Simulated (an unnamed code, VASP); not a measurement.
# MgSe (MgSe (001), 3 units) in two plane-wave programs, part 2 of 2

One calculation is typed for both programs; each brings its own data sets and cutoff. How far apart do they land?  The structure shown is the end of the VASP relaxation below.

VASP 6.6.1 and the unnamed code.

So far: Starting point; VASP: relaxation, PBE; the unnamed code: single point, PBE; Side by side.

### Step 5. VASP: band structure, PBE

Level of this step: PBE; plane waves and PAW (Mg, Se) (VASP).

Levels along a path test the potential and the projectors away from the mesh points.

INCAR

```
SYSTEM = MgSe
PREC = Normal
ENCUT = 300
EDIFF = 1E-06
NELM = 120
ISMEAR = 0
SIGMA = 0.05
LREAL = .FALSE.
ALGO = Fast
GGA = PE
NBANDS = 28
LORBIT = 11
LWAVE = .FALSE.
LCHARG = .TRUE.
IDIPOL = 3
LDIPOL = .TRUE.
DIPOL = 0.5 0.5 0.5
LVHAR = .TRUE.
LVACPOTAV = .TRUE.
LELF = .TRUE.
NEDOS = 1500
```

POSCAR

```
MgSe
1.0
    3.8608030300      0.0000000000      0.0000000000
    0.0000000000      3.8608030300      0.0000000000
    0.0000000000      0.0000000000     23.4600000000
Mg Se
3 3
Direct
    0.5000000000      0.5000000000      0.3879121663
    0.0000000000      0.0000000000      0.5000000000
    0.5000000000      0.5000000000      0.6120878337
    0.0000000000      0.0000000000      0.3789018208
    0.5000000000      0.5000000000      0.5000000000
    0.0000000000      0.0000000000      0.6210981792
```

KPOINTS

```
Automatic mesh
0
Gamma
8 8 1
0 0 0
```

KPOINTS_OPT

```
Line mode
14
Line-mode
Reciprocal
  0.50000000   0.50000000   0.00000000 M
  0.00000000   0.00000000   0.00000000 GAMMA

  0.00000000   0.00000000   0.00000000 GAMMA
  0.00000000   0.50000000   0.00000000 X

  0.00000000   0.50000000   0.00000000 X
  0.50000000   0.50000000   0.00000000 M
```

Potentials, in the order of the species: Mg and Se (PBE family, release 64).

The run is started by

```bash
> mpirun -np 2 vasp_std
```

Numbers of over 12 decimals in the logs are rounded to 6 here.

Output:

```text
[banner, memory and clock lines left out]
running    2 mpi-ranks, on    1 nodes
[...]
LDA part: xc-table for (Slater+PW92), standard interpolation
 POSCAR, INCAR and KPOINTS ok, starting setup
[...]
entering main loop
       N       E                     dE             d eps       ncg     rms          rms(c)
DAV:   1     0.102309792134E+03    0.10231E+03   -0.55464E+03   840   0.397E+02
DAV:   2    -0.794550356612E+01   -0.11026E+03   -0.10431E+03  1172   0.101E+02
DAV:   3    -0.227356843661E+02   -0.14790E+02   -0.14674E+02  1068   0.385E+01
DAV:   4    -0.230959091858E+02   -0.36022E+00   -0.35995E+00  1056   0.740E+00
[...]
RMM:  19    -0.218651443931E+02   -0.25534E-05   -0.94323E-08   827   0.785E-04    0.836E-04
RMM:  20    -0.218651502005E+02   -0.58074E-05   -0.16342E-07   954   0.109E-03    0.573E-04
RMM:  21    -0.218651510393E+02   -0.83883E-06   -0.56100E-09   746   0.476E-04
|                                                                             |
[...]
1 F= -.21865151E+02 E0= -.21865151E+02  d E =-.395665E-11
 Start KPOINTS_OPT (optional k-point list driver)
k-point batch [1-15\42]
       N       E                     dE             ncg
DAV:   1    -0.633384839029E+03   -0.52913E+04      840
DAV:   2    -0.218259688637E+04   -0.15492E+04     1144
DAV:   3    -0.238632897037E+04   -0.20373E+03     1084
DAV:   4    -0.239111237482E+04   -0.47834E+01     1076
DAV:   5    -0.239118158230E+04   -0.69207E-01     1144
DAV:   6    -0.239118290807E+04   -0.13258E-02     1108
DAV:   7    -0.239118295205E+04   -0.43978E-04     1136
DAV:   8    -0.239118295375E+04   -0.16956E-05      940
DAV:   9    -0.239118295386E+04   -0.11410E-06      672
[...]
k-point batch [31-42\42]
       N       E                     dE             ncg
DAV:   1     0.783105462418E+03   -0.74795E+04      672
DAV:   2    -0.463163362007E+03   -0.12463E+04      940
DAV:   3    -0.616492523744E+03   -0.15333E+03      868
DAV:   4    -0.620162732895E+03   -0.36702E+01      912
DAV:   5    -0.620215111036E+03   -0.52378E-01      880
DAV:   6    -0.620216155209E+03   -0.10442E-02      912
DAV:   7    -0.620216187950E+03   -0.32741E-04      896
DAV:   8    -0.620216189263E+03   -0.13134E-05      776
DAV:   9    -0.620216189377E+03   -0.11403E-06      620
```

From OUTCAR (step 5):

```text
  Total       -1.5813130     -1.5813130      0.1097521      0.0000000      0.0000000      0.0000000
  in kB       -7.2451122     -7.2451122      0.5028520      0.0000000      0.0000000      0.0000000
  external PRESSURE =      -4.6624575 kB  Pullay stress =       0.0000000 kB

 POSITION                                       TOTAL-FORCE (eV/Angst)
 -----------------------------------------------------------------------------------
      1.93040      1.93040      9.10042         0.000000     -0.000000     -0.015581
      0.00000      0.00000     11.73000         0.000000      0.000000      0.000000
      1.93040      1.93040     14.35958        -0.000000     -0.000000      0.015581
      0.00000      0.00000      8.88904        -0.000000      0.000000     -0.007845
      1.93040      1.93040     11.73000         0.000000      0.000000      0.000000
      0.00000      0.00000     14.57096         0.000000      0.000000      0.007845
 -----------------------------------------------------------------------------------
    total drift:                                0.000000     -0.000000      0.000000

  FREE ENERGIE OF THE ION-ELECTRON SYSTEM (eV)
  ---------------------------------------------------
  free  energy   TOTEN  =       -21.8651510393 eV

  energy  without entropy=      -21.8651510393  energy(sigma->0) =      -21.86515104

[... 1 part as in an earlier step ...]

[... 2 further parts left out ...]
[key lines of the parts left out:]
E-fermi :  -2.2301
```

### Step 6. The unnamed code: band structure, PBE

The same cell, functional, mesh and smearing now go to the unnamed code, which takes its cutoff from its data sets.

input.yaml

```yaml
crystal:
  lattice:
    - [3.86080303, 0.0, 0.0]
    - [0.0, 3.86080303, 0.0]
    - [0.0, 0.0, 23.46]
  atoms:
    - { symbol: Mg, position: [0.5, 0.5, 0.3879121663] }
    - { symbol: Mg, position: [0.0, 0.0, 0.5] }
    - { symbol: Mg, position: [0.5, 0.5, 0.6120878337] }
    - { symbol: Se, position: [0.0, 0.0, 0.3789018208] }
    - { symbol: Se, position: [0.5, 0.5, 0.5] }
    - { symbol: Se, position: [0.0, 0.0, 0.6210981792] }
hamiltonian:
  xc: pbe
  pseudopotentials: { kind: paw }
kpoints:
  mp_grid: { grid: [8, 8, 1] }
  band_path:
    path:
      - [0.5, 0.5, 0.0]
      - [0.46154, 0.46154, 0.0]
      - [0.42308, 0.42308, 0.0]
      - [0.34615, 0.34615, 0.0]
      - [0.30769, 0.30769, 0.0]
      - [0.23077, 0.23077, 0.0]
      - [0.19231, 0.19231, 0.0]
      - [0.15385, 0.15385, 0.0]
      - [0.07692, 0.07692, 0.0]
      - [0.03846, 0.03846, 0.0]
      - [0.0, 0.0, 0.0]
      - [0.0, 0.03846, 0.0]
      - [0.0, 0.07692, 0.0]
      - [0.0, 0.15385, 0.0]
      - [0.0, 0.19231, 0.0]
      - [0.0, 0.26923, 0.0]
      - [0.0, 0.30769, 0.0]
      - [0.0, 0.38462, 0.0]
      - [0.0, 0.42308, 0.0]
      - [0.0, 0.46154, 0.0]
      - [0.0, 0.5, 0.0]
      - [0.03846, 0.5, 0.0]
      - [0.11538, 0.5, 0.0]
      - [0.15385, 0.5, 0.0]
      - [0.19231, 0.5, 0.0]
      - [0.26923, 0.5, 0.0]
      - [0.30769, 0.5, 0.0]
      - [0.38462, 0.5, 0.0]
      - [0.42308, 0.5, 0.0]
      - [0.5, 0.5, 0.0]
    npoints: 1
scf:
  occupations: { method: gaussian, width: 0.05 }
  n_extra_bands: 9
efield:
  axis: 3
  dipole_correction: true
  ramp_width: 0.04
output:
  forces: true
  eigenvalues: true
  write_density: true
  write_potential: true
  elf: true
  volumetric_format: npy
```

The run is started by

```bash
> dft run input.yaml --threads 4 --pin off --max-ram 9216MiB --backend cpu --events-out ev --progress --plain --runs-dir out
```

Output:

```text
[...]
Crystal: 6 atoms, lattice volume = 349.690 Å³
Basis set: ecut = 420 eV, 6895 PW (Γ), exchange–correlation on 54×54×320 points (8 copies of the dense FFT grid, shifted against one another)
Bands: 48, of which v1, the nominal top of the filled ones, is band 39 counted from 1 (38 counted from 0)
Symmetry: 8 space group operations
k-points: 15 of 64
[...]
k-point 1: bands = [... 35 lower, -1.5695, -1.3154, -1.1002, -0.9122, 2.0204, 2.5133, 2.6507, 4.1773, ... 5 higher]
  k-point 2: bands = [... 35 lower, -1.6467, -1.2006, -1.1646, -0.8777, 2.8350, 2.8637, 3.2926, 4.3333, ... 5 higher]
  k-point 14: bands = [... 35 lower, -2.9098, -2.9098, -2.0270, -1.4704, 1.0003, 1.9254, 2.4377, 3.9632, ... 5 higher]
[key lines of the parts left out:]
SCF converged after 8 iterations
Free energy (F): -22185.489126 eV
Fermi energy:    0.062243 eV
Dipole field:    D = -0.000011 V/Å  (p = -0.000020 e·Å, saw-weighted, corrected)
Work function:   Φ+ = 4.4631 eV   Φ− = 4.4629 eV
```

Elapsed: 8.5 s, on 4 threads of Intel Xeon Platinum 8488C (Sapphire Rapids), shared host; peak memory 0.96 GiB; 32 s of CPU time.

### Step 7. Comparison

Compared:

```csv
quantity,unnamed code,VASP,difference
gap over the path points (eV),1.876,1.850,+0.026
```

Levels at points of the path, from each program's valence-band top (eV; 4 filled, then empty):

```csv
k (reciprocal lattice),unnamed code,VASP
0.500 0.500 0.000,-2.03 -2.03 -1.15 -0.59 1.88 2.80 3.31,-2.04 -2.04 -1.16 -0.60 1.85 2.77 3.30
0.462 0.462 0.000,-2.10 -2.01 -1.07 -0.62 1.97 2.82 3.34,-2.11 -2.02 -1.08 -0.62 1.94 2.79 3.32
0.423 0.423 0.000,-1.95 -1.91 -0.90 -0.68 2.23 2.91 3.41,-1.96 -1.91 -0.91 -0.68 2.21 2.88 3.40
0.346 0.346 0.000,-1.71 -1.59 -0.75 -0.56 3.10 3.44 3.81,-1.72 -1.59 -0.75 -0.56 3.08 3.41 3.80
0.308 0.308 0.000,-1.60 -1.54 -0.65 -0.47 3.57 3.88 4.21,-1.61 -1.55 -0.65 -0.47 3.55 3.86 4.19
0.231 0.231 0.000,-1.72 -1.12 -0.48 -0.33 4.27 4.59 4.97,-1.73 -1.12 -0.48 -0.33 4.26 4.58 4.96
0.192 0.192 0.000,-1.48 -0.88 -0.55 -0.19 4.28 4.41 4.75,-1.48 -0.88 -0.55 -0.19 4.27 4.40 4.73
0.154 0.154 0.000,-1.20 -0.64 -0.62 -0.10 3.92 4.12 4.27,-1.20 -0.64 -0.63 -0.10 3.90 4.11 4.26
0.077 0.077 0.000,-0.71 -0.47 -0.23 -0.15 2.84 3.35 3.54,-0.71 -0.47 -0.23 -0.15 2.82 3.34 3.53
0.038 0.038 0.000,-0.55 -0.30 -0.19 -0.10 2.42 3.06 3.36,-0.56 -0.30 -0.19 -0.10 2.40 3.04 3.34
```

At this near-relaxed geometry the largest component of a force difference is 7 meV/Å. Among the levels compared (up to four filled and three empty ones at each point), filled levels agree within 8 meV and empty ones within 27 meV.

### Step 8. What came out

```yaml
difference_in_gap_on_the_k_mesh_single_point_pbe: 0.025 eV
difference_in_gap_over_the_path_points_band_structure_pbe: 0.026 eV
```

What this shows: The difference in gap over the path points is 0.026 eV (band structure, PBE), within the 0.08 eV picked in this series as the mark of a large difference. How closely two codes agree says nothing of how well the functional describes the real material.

[Lines on the potential files, build, host, timing and source positions are cut from VASP's logs without a mark.]

[Logs are printed without paths, hosts, clocks, repeated set-up lines and the standing remarks that a program may print on its own settings, such as how far it seeks lower states.]

[Hosts, paths, dates, database ids (printed as entryN), source tags and the programs' standing remarks are cut or masked in the printed files.]
